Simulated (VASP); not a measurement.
Calculation: PBEsol GGA, VASP's PBE PAW potentials (set 64) (plane waves; VASP).

VASP input:

### INCAR
```
ISIF = 2   # forces and stress, cell fixed
SYSTEM = CdIn2O4
LCHARG = .False.
SIGMA = 0.01   # width (eV)
ENCUT = 400
LWAVE = .False.
ALGO = Normal   # blocked Davidson
LMAXMIX = 4   # l cut-off of mixed one-centre charges
GGA = PS   # PBEsol
ISMEAR = 0
PREC = Accurate
LREAL = Auto
EDIFF = 1E-6   # SCF stop (eV)
NELM = 100   # most electronic steps
LASPH = .True.
```

**POSCAR**
```
CdIn2O4
1.0
  0.0000000000   4.6912520000   4.6912520000
  4.6912520000   0.0000000000   4.6912520000
  4.6912520000   4.6912520000   0.0000000000
Cd In O
2 4 8
Cartesian
  2.3456260000   2.3456260000   2.3456260000
  0.0000000000   0.0000000000   0.0000000000
  5.8640650000   3.5184390000   3.5184390000
  3.5184390000   3.5184390000   5.8640650000
  3.5184390000   5.8640650000   3.5184390000
  5.8640650000   5.8640650000   5.8640650000
  8.0853728220   8.0853728220   8.0853728220
  3.6427571780   5.7397468220   5.7397468220
  5.9883831780   5.9883831780   8.0853728220
  5.7397468220   3.6427571780   5.7397468220
  8.0853728220   5.9883831780   5.9883831780
  3.6427571780   3.6427571780   3.6427571780
  5.9883831780   8.0853728220   5.9883831780
  5.7397468220   5.7397468220   3.6427571780
```

**KPOINTS**
```
Automatic mesh
0
Gamma
3 3 3
0.5 0.5 0.5
```

POTCAR, in this order: Cd In_d O (PBE.64 set). Program: vasp_std.

What VASP printed:

**OSZICAR**
```
       N       E                     dE             d eps       ncg     rms          rms(c)
DAV:   1     0.163367409996E+04    0.16337E+04   -0.49811E+04   896   0.183E+03
DAV:   2     0.236236822545E+03   -0.13974E+04   -0.13453E+04   944   0.560E+02
DAV:   3    -0.610821431604E+02   -0.29732E+03   -0.28779E+03   986   0.248E+02
DAV:   4    -0.880628871536E+02   -0.26981E+02   -0.26500E+02  1168   0.783E+01
DAV:   5    -0.889501379927E+02   -0.88725E+00   -0.88282E+00  1064   0.141E+01    0.242E+01
DAV:   6    -0.769031722110E+02    0.12047E+02   -0.50471E+01  1544   0.606E+01    0.174E+01
DAV:   7    -0.769880584106E+02   -0.84886E-01   -0.57118E+00  1016   0.125E+01    0.713E+00
DAV:   8    -0.768304847232E+02    0.15757E+00   -0.83028E-01  1400   0.460E+00    0.409E+00
DAV:   9    -0.767818834572E+02    0.48601E-01   -0.20235E-01  1312   0.370E+00    0.766E-01
DAV:  10    -0.767768028032E+02    0.50807E-02   -0.52269E-02  1208   0.175E+00    0.339E-01
DAV:  11    -0.767773918365E+02   -0.58903E-03   -0.30590E-03  1008   0.317E-01    0.203E-01
DAV:  12    -0.767777669632E+02   -0.37513E-03   -0.60066E-04  1126   0.183E-01    0.363E-02
DAV:  13    -0.767777553035E+02    0.11660E-04   -0.85867E-05  1392   0.607E-02    0.236E-02
DAV:  14    -0.767777586180E+02   -0.33146E-05   -0.22829E-05   990   0.214E-02    0.731E-03
DAV:  15    -0.767777583955E+02    0.22246E-06   -0.17954E-06   696   0.107E-02
   1 F= -.76777758E+02 E0= -.76777758E+02  d E =-.454861E-24
```

**OUTCAR**
```
------------------------ aborting loop because EDIFF is reached ----------------------------------------
  FORCE on cell =-STRESS in cart. coord.  units (eV):
  Direction    XX          YY          ZZ          XY          YZ          ZX
  --------------------------------------------------------------------------------------
  Total      -14.6342414    -14.6342414    -14.6342414      0.0000000      0.0000000     -0.0000000
  in kB     -113.5493134   -113.5493134   -113.5493134      0.0000000      0.0000000     -0.0000000
  external PRESSURE =    -113.5493134 kB  Pullay stress =       0.0000000 kB
  volume of cell :      206.49
      direct lattice vectors                 reciprocal lattice vectors
     0.000000000  4.691252000  4.691252000    -0.106581356  0.106581356  0.106581356
     4.691252000  0.000000000  4.691252000     0.106581356 -0.106581356  0.106581356
     4.691252000  4.691252000  0.000000000     0.106581356  0.106581356 -0.106581356
 POSITION                                       TOTAL-FORCE (eV/Angst)
 -----------------------------------------------------------------------------------
      2.34563      2.34563      2.34563         0.000000      0.000000      0.000000
      0.00000      0.00000      0.00000         0.000000      0.000000      0.000000
      5.86407      3.51844      3.51844         0.000000      0.000000      0.000000
      3.51844      3.51844      5.86407         0.000000      0.000000      0.000000
      3.51844      5.86407      3.51844         0.000000      0.000000      0.000000
      5.86407      5.86407      5.86407         0.000000      0.000000      0.000000
      8.08537      8.08537      8.08537        -0.084878     -0.084878     -0.084878
      3.64276      5.73975      5.73975         0.084878     -0.084878     -0.084878
      5.98838      5.98838      8.08537         0.084878      0.084878     -0.084878
      5.73975      3.64276      5.73975        -0.084878      0.084878     -0.084878
      8.08537      5.98838      5.98838        -0.084878      0.084878      0.084878
      3.64276      3.64276      3.64276         0.084878      0.084878      0.084878
      5.98838      8.08537      5.98838         0.084878     -0.084878      0.084878
      5.73975      5.73975      3.64276        -0.084878     -0.084878      0.084878
 -----------------------------------------------------------------------------------
    total drift:                                0.000000      0.000000      0.000000
  FREE ENERGIE OF THE ION-ELECTRON SYSTEM (eV)
  ---------------------------------------------------
  free  energy   TOTEN  =       -76.7777583955 eV

  energy  without entropy=      -76.7777583955  energy(sigma->0) =      -76.77775840
```
(Selected blocks of OUTCAR.)

At this cut-off the stress carries a Pulay error, which pulls relaxed volumes low.

The structure comes from a computed database's CdIn2O4 entry; how it stands against other phases isn't given here. The cell was not relaxed at this level.
